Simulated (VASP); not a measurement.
Given:

```
Y2O2S
1.0
    3.79193     0.00000     0.00000
   -1.89596     3.28391     0.00000
    0.00000     0.00000     6.59620
Y S O
2 1 2
Cartesian
  1.89597   1.09463   4.73173
  0.00000   2.18927   1.86447
  0.00000   0.00000   0.00000
  0.00000   2.18927   4.15328
  1.89597   1.09463   2.44292
```

Computed with r2SCAN meta-GGA, VASP's PBE PAW potentials (set 64) (plane waves; VASP). Settings: 520 eV cut-off, 9×9×5 Γ-centred mesh, Gaussian smearing of 0.010 eV, potentials Y_sv S O.

Question: Estimate the energy per atom (σ→0).

Answer: 
The energy per atom (σ→0) is -15.648 eV/atom.

Total energies compare only between runs with the same potentials, cut-off and functional.

The structure comes from a computed database's Y2SO2 entry (P-3m1); how it stands against other phases isn't given here. It was relaxed first.
